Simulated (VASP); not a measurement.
Computed with LDA (Ceperley-Alder, Perdew-Zunger), VASP's LDA PAW potentials (set 64) (plane waves; VASP).

VASP ran on this input.

### INCAR
```
! general
SYSTEM   = Sr(CdP)2
PREC     = Accurate
ENCUT    = 400   ! plane-wave cut-off (eV)
LREAL    = .False.   ! projection in real space or not
LASPH    = .True.   ! aspherical one-centre terms

! electronic loop
EDIFF    = 1E-8
NELM     = 100
ALGO     = Normal   ! blocked Davidson
LMAXMIX  = 4   ! l cut-off of mixed one-centre charges

! smearing
ISMEAR   = 0   ! Gaussian
SIGMA    = 0.01   ! width (eV)

! ions
IBRION   = 8   ! DFPT with symmetry
NSW      = 1   ! most ionic steps

! output
LWAVE    = .False.
LCHARG   = .False.

! other
LEPSILON = .True.
```

KPOINTS:
```
Automatic mesh
0
Gamma
8 8 4
0 0 0
```

**POSCAR**
```
Sr(CdP)2
1
    4.2625887379    -0.0000000000     0.0000000000
   -2.1312943689     3.6915100692    -0.0000000000
    0.0000000000     0.0000000000     7.0861540382
Sr Cd P
1 2 2
Direct
  0.0000000000   0.0000000000   0.0000000000
  0.3333330000   0.6666670000   0.6350901755
  0.6666670000   0.3333330000   0.3649098245
  0.6666670000   0.3333330000   0.7489338527
  0.3333330000   0.6666670000   0.2510661473
```

POTCAR, in this order: Sr_sv Cd P (LDA.64 set). Program: vasp_std.

Output

File OUTCAR:
```
 ion  position               nearest neighbor table
   1  0.000  0.000  0.000-   4 3.04   5 3.04   5 3.04   4 3.04   4 3.04   5 3.04   2 3.57   3 3.57
                             2 3.57   3 3.57   2 3.57   3 3.57
   2  0.333  0.667  0.635-   4 2.59   4 2.59   4 2.59   5 2.72   3 3.12   3 3.12   3 3.12   1 3.57
                             1 3.57   1 3.57
   3  0.667  0.333  0.365-   5 2.59   5 2.59   5 2.59   4 2.72   2 3.12   2 3.12   2 3.12   1 3.57
                             1 3.57   1 3.57
   4  0.667  0.333  0.749-   2 2.59   2 2.59   2 2.59   3 2.72   1 3.04   1 3.04   1 3.04
   5  0.333  0.667  0.251-   3 2.59   3 2.59   3 2.59   2 2.72   1 3.04   1 3.04   1 3.04
  LATTYP: Found a hexagonal cell.
 ALAT       =     4.2625887379
 C/A-ratio  =     1.6624062216
 Subroutine PRICEL returns:
 Original cell was already a primitive cell.
 Subroutine GETGRP returns: Found 12 space group operations
The static configuration has the point symmetry D_3d.
The dynamic configuration has the point symmetry D_3d.
 Subroutine INISYM returns: Found 12 space group operations
 Subroutine IBZKPT returns following result:
 Found     35 irreducible k-points:

 Following reciprocal coordinates:
            Coordinates               Weight
  0.000000  0.000000  0.000000      1.000000
  0.125000  0.000000  0.000000      6.000000
  0.250000  0.000000  0.000000      6.000000
  0.375000  0.000000  0.000000      6.000000
  0.500000  0.000000  0.000000      3.000000
  0.125000  0.125000  0.000000      6.000000
  0.250000  0.125000  0.000000     12.000000
  0.375000  0.125000  0.000000     12.000000
  0.250000  0.250000  0.000000      6.000000
  0.375000  0.250000  0.000000      6.000000
  0.000000  0.000000  0.250000      2.000000
  0.125000  0.000000  0.250000      6.000000
  0.000000  0.125000  0.250000      6.000000
  0.250000  0.000000  0.250000      6.000000
  0.000000  0.250000  0.250000      6.000000
  0.375000  0.000000  0.250000      6.000000
  0.000000  0.375000  0.250000      6.000000
...
```

File OUTCAR:
```


 HEAD OF MICROSCOPIC STATIC DIELECTRIC TENSOR (INDEPENDENT PARTICLE, excluding Hartree and local field effects)
 ------------------------------------------------------
          15.077770     0.000000     0.000000
           0.000000    15.077769     0.000000
           0.000000     0.000000    13.134284
 ------------------------------------------------------

 MACROSCOPIC STATIC DIELECTRIC TENSOR (including local field effects in DFT)
 ------------------------------------------------------
          14.259223     0.000000     0.000000
           0.000000    14.259223     0.000000
           0.000000     0.000000    11.764402
 ------------------------------------------------------

 PIEZOELECTRIC TENSOR (including local field effects)  for field in x, y, z        (e  Angst)
          XX          YY          ZZ          XY          YZ          ZX
  --------------------------------------------------------------------------------
  x     0.00000     0.00000     0.00000     0.00000     0.00000     0.00000
  y     0.00000     0.00000     0.00000     0.00000     0.00000     0.00000
  z     0.00000     0.00000     0.00000     0.00000     0.00000     0.00000

 PIEZOELECTRIC TENSOR (including local field effects)  for field in x, y, z        (C/m^2)
          XX          YY          ZZ          XY          YZ          ZX
  --------------------------------------------------------------------------------
  x     0.00000     0.00000     0.00000     0.00000     0.00000     0.00000
  y     0.00000     0.00000     0.00000     0.00000     0.00000     0.00000
  z     0.00000     0.00000     0.00000     0.00000     0.00000     0.00000

 BORN EFFECTIVE CHARGES (including local field effects) (in |e|, cummulative output)
 ---------------------------------------------------------------------------------
 ion    1
    1     2.40587     0.00000    -0.00000
    2     0.00000     2.40587    -0.00000
    3    -0.00000    -0.00000     3.34123
 ion    2
    1     2.09085     0.00000    -0.00000
    2     0.00000     2.09085    -0.00000
    3     0.00000     0.00000     1.67609
 ion    3
    1     2.09085     0.00000    -0.00000
    2     0.00000     2.09085    -0.00000
    3     0.00000     0.00000     1.67609
 ion    4
    1    -3.29378    -0.00000     0.00000
    2    -0.00000    -3.29378     0.00000
    3    -0.00000     0.00000    -3.34671
 ion    5
    1    -3.29378    -0.00000     0.00000
    2    -0.00000    -3.29378     0.00000
    3     0.00000     0.00000    -3.34671

   1 f  =    7.990435 THz    50.205382 2PiTHz  266.532211 cm-1    33.045768 meV

   2 f  =    7.792520 THz    48.961849 2PiTHz  259.930498 cm-1    32.227260 meV

   3 f  =    7.792520 THz    48.961848 2PiTHz  259.930493 cm-1    32.227259 meV

   4 f  =    7.382670 THz    46.386683 2PiTHz  246.259359 cm-1    30.532255 meV

   5 f  =    7.382670 THz    46.386682 2PiTHz  246.259354 cm-1    30.532255 meV

   6 f  =    5.657653 THz    35.548080 2PiTHz  188.718978 cm-1    23.398161 meV

   7 f  =    4.619248 THz    29.023588 2PiTHz  154.081512 cm-1    19.103664 meV

   8 f  =    3.258412 THz    20.473207 2PiTHz  108.688928 cm-1    13.475704 meV

   9 f  =    3.258412 THz    20.473207 2PiTHz  108.688926 cm-1    13.475703 meV

  10 f  =    3.204061 THz    20.131711 2PiTHz  106.875982 cm-1    13.250927 meV

  11 f  =    2.212522 THz    13.901688 2PiTHz   73.801802 cm-1     9.150253 meV

  12 f  =    2.212522 THz    13.901688 2PiTHz   73.801801 cm-1     9.150253 meV

  13 f/i=    0.002036 THz     0.012793 2PiTHz    0.067915 cm-1     0.008420 meV

  14 f/i=    0.006374 THz     0.040048 2PiTHz    0.212608 cm-1     0.026360 meV

  15 f/i=    0.006374 THz     0.040048 2PiTHz    0.212608 cm-1     0.026360 meV

 MACROSCOPIC STATIC DIELECTRIC TENSOR IONIC CONTRIBUTION
 ------------------------------------------------------
           6.343222     0.000000    -0.000000
           0.000000     6.343222    -0.000000
          -0.000000    -0.000000    11.620828
 ------------------------------------------------------

 ELASTIC MODULI CONTR FROM IONIC RELAXATION (kBar)
 Direction    XX          YY          ZZ          XY          YZ          ZX
 --------------------------------------------------------------------------------
 XX        -116.3124     74.9570    -21.6621     -0.0000     77.4070      0.0000
 YY          74.9570   -116.3123    -21.6621     -0.0000    -77.4070     -0.0000
 ZZ         -21.6621    -21.6621   -183.9601     -0.0000     -0.0000      0.0000
 XY          -0.0000     -0.0000     -0.0000    -95.6347     -0.0000     74.4409
 YZ          77.4070    -77.4070     -0.0000     -0.0000    -88.1471     -0.0000
 ZX           0.0000     -0.0000      0.0000     74.4409     -0.0000    -75.0337
 --------------------------------------------------------------------------------

 PIEZOELECTRIC TENSOR IONIC CONTR  for field in x, y, z        (C/m^2)
          XX          YY          ZZ          XY          YZ          ZX
  --------------------------------------------------------------------------------
  x    -0.00000     0.00000    -0.00000     0.00000     0.00000    -0.00000
  y    -0.00000     0.00000     0.00000     0.00000    -0.00000    -0.00000
  z    -0.00000    -0.00000     0.00000     0.00000     0.00000    -0.00000
```
(Selected blocks of OUTCAR.)

The dielectric response may not be converged in the k-mesh; for small gaps it tends to come out too large.

The structure comes from a computed database's Cd2SrP2 entry (P-3m1); how it stands against other phases isn't given here. It was relaxed first, which changed the volume by -7 %.
